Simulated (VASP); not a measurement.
Level of theory: PBE GGA, VASP's PBE PAW potentials (set 64) (plane waves; VASP 6.6.1).

The input files of a VASP run:

File POSCAR:
```
Ni, (111) planes slid
1
    2.4890160000     0.0000000000     0.0000000000
   -1.2445080000     2.1555510000     0.0000000000
   -1.2445080000    -0.7185170000    18.2904570000
Ni
9
Direct
  0.0049308443   0.0024649221   0.0073957664
  0.7438760475   0.3719385238   0.1158145713
  0.4834554096   0.7417277048   0.2251831144
  0.2229334847   0.1114662423   0.3343997270
  0.9630300000   0.4815150000   0.4445440000
  0.7031255153   0.8515627577   0.5546892730
  0.4426035904   0.2213022952   0.6639058856
  0.1821829525   0.5910914762   0.7732744287
  0.9211291557   0.9605640779   0.8816932336
```

**KPOINTS**
```
K-points
0
G
 14 14 2
0 0 0
```

### INCAR
```
NELM  =  100
SYSTEM  =  Ni, (111) planes slid
ISPIN  =  2   ! spin-polarised
LASPH  =  T   ! aspherical one-centre terms
PREC  =  Normal
ALGO  =  Normal
ENCUT  =  400   ! plane-wave cut-off (eV)
SYMPREC  =  1E-4
LMAXMIX  =  4   ! l cut-off of mixed one-centre charges
LCHARG  =  F
ISMEAR  =  1   ! Methfessel-Paxton
EDIFF  =  1E-6   ! SCF stop (eV)
GGA  =  PE
LVHAR  =  T
LWAVE  =  F
LREAL  =  Auto
LORBIT  =  11
NELMIN  =  4
SIGMA  =  0.1   ! width (eV)
MAGMOM  =  9*0.7
```

POTCAR, in this order: Ni (PBE.64 set). Program: vasp_std. Read from the step before: WAVECAR.

Output

### OSZICAR
```
       N       E                     dE             d eps       ncg     rms          rms(c)
DAV:   1    -0.488915181268E+02   -0.48892E+02   -0.28894E-01 41106   0.605E+00    0.533E+00
DAV:   2    -0.815114203735E+02   -0.32620E+02   -0.59194E+01 33729   0.184E+02    0.578E+01
DAV:   3    -0.515338426915E+02    0.29978E+02   -0.49463E+01 34284   0.699E+01    0.254E+01
DAV:   4    -0.488538164920E+02    0.26800E+01   -0.53442E+00 33769   0.369E+01    0.700E+00
DAV:   5    -0.489047195061E+02   -0.50903E-01   -0.14336E+00 33297   0.194E+01    0.658E+00
DAV:   6    -0.488199009959E+02    0.84819E-01   -0.50128E-01 26934   0.124E+01    0.266E+00
DAV:   7    -0.488298740281E+02   -0.99730E-02   -0.15799E-01 30082   0.595E+00    0.250E+00
DAV:   8    -0.488135197605E+02    0.16354E-01   -0.12462E-01 27970   0.545E+00    0.790E-01
DAV:   9    -0.488130847446E+02    0.43502E-03   -0.20284E-02 26984   0.186E+00    0.355E-01
DAV:  10    -0.488134065059E+02   -0.32176E-03   -0.18924E-03 26340   0.400E-01    0.345E-01
DAV:  11    -0.488134292475E+02   -0.22742E-04   -0.17678E-04 35681   0.139E-01    0.279E-01
DAV:  12    -0.488133756972E+02    0.53550E-04   -0.23585E-04 34645   0.219E-01    0.149E-01
DAV:  13    -0.488134087448E+02   -0.33048E-04   -0.74754E-05 30764   0.853E-02    0.168E-01
DAV:  14    -0.488133997763E+02    0.89685E-05   -0.38867E-05 27328   0.908E-02    0.122E-01
DAV:  15    -0.488133910586E+02    0.87177E-05   -0.23899E-05 29545   0.722E-02    0.875E-02
DAV:  16    -0.488133892934E+02    0.17652E-05   -0.10502E-05 21041   0.417E-02    0.657E-02
DAV:  17    -0.488133949571E+02   -0.56637E-05   -0.17590E-05 26151   0.616E-02    0.485E-02
DAV:  18    -0.488133926722E+02    0.22849E-05   -0.13393E-05 16858   0.504E-02    0.176E-02
DAV:  19    -0.488133925392E+02    0.13303E-06   -0.41060E-06 17492   0.207E-02
   1 F= -.48813393E+02 E0= -.48813128E+02  d E =-.793058E-03  mag=     5.5687
```

File OUTCAR:
```
------------------------ aborting loop because EDIFF is reached ----------------------------------------
  FORCE on cell =-STRESS in cart. coord.  units (eV):
  Direction    XX          YY          ZZ          XY          YZ          ZX
  --------------------------------------------------------------------------------------
  Total       -0.3273245     -0.3273245      2.8576033      0.0000000      0.0000000      0.0000000
  in kB       -5.3441491     -5.3441486     46.6554061      0.0000000      0.0000000      0.0000000
  external PRESSURE =      11.9890361 kB  Pullay stress =       0.0000000 kB
  volume of cell :       98.13
      direct lattice vectors                 reciprocal lattice vectors
     2.489016000  0.000000000  0.000000000     0.401765196  0.231959253  0.036448880
    -1.244508000  2.155551000  0.000000000     0.000000000  0.463918506  0.018224440
    -1.244508000 -0.718517000 18.290457000     0.000000000  0.000000000  0.054673320
 POSITION                                       TOTAL-FORCE (eV/Angst)
 -----------------------------------------------------------------------------------
      0.00000     -0.00000      0.13527        -0.000000     -0.000000     -0.039837
      1.24451      0.71852      2.11830        -0.000000      0.000000      0.016965
     -0.00000      1.43703      4.11870        -0.000000      0.000000      0.011399
      0.00000     -0.00000      6.11632        -0.000000      0.000000      0.094787
      1.24451      0.71852      8.13091         0.000000     -0.000000      0.000000
     -0.00000      1.43703     10.14552         0.000000     -0.000000     -0.094787
     -0.00000      0.00000     12.14314         0.000000      0.000000     -0.011399
     -1.24451      0.71852     14.14354         0.000000     -0.000000     -0.016965
      0.00000      1.43703     16.12657         0.000000      0.000000      0.039837
 -----------------------------------------------------------------------------------
    total drift:                                0.000369      0.000467     -0.000200
  FREE ENERGIE OF THE ION-ELECTRON SYSTEM (eV)
  ---------------------------------------------------
  free  energy   TOTEN  =       -48.8133925392 eV

  energy  without entropy=      -48.8125994816  energy(sigma->0) =      -48.81312819

 total charge

# of ion       s       p       d       tot
------------------------------------------
    1        0.497   0.462   8.321   9.280
    2        0.505   0.513   8.319   9.338
    3        0.504   0.511   8.319   9.334
    4        0.502   0.508   8.317   9.327
    5        0.501   0.504   8.315   9.320
    6        0.502   0.508   8.317   9.327
    7        0.504   0.511   8.319   9.334
    8        0.505   0.513   8.319   9.338
    9        0.497   0.462   8.321   9.280
--------------------------------------------------
tot          4.517   4.491  74.868  83.877

 magnetization (x)

# of ion       s       p       d       tot
------------------------------------------
    1       -0.007  -0.022   0.684   0.655
    2       -0.006  -0.026   0.671   0.639
    3       -0.008  -0.027   0.652   0.618
    4       -0.007  -0.026   0.647   0.614
    5       -0.008  -0.026   0.653   0.620
    6       -0.007  -0.026   0.647   0.614
    7       -0.008  -0.027   0.652   0.618
    8       -0.006  -0.026   0.671   0.639
    9       -0.007  -0.022   0.684   0.655
--------------------------------------------------
tot         -0.063  -0.226   5.960   5.671
```
(Selected blocks of OUTCAR.)

This is a static run at fixed positions. Its SCF loop converged, but the atoms are not fully relaxed: forces of up to 0.095 eV/Å remain.

The cell is a supercell of nine (111) planes, built from Ni (fcc). The slip puts the first plane of the next cell directly on top of the last one, atom over atom at 2.30 Å, so this is not a stable stacking fault.
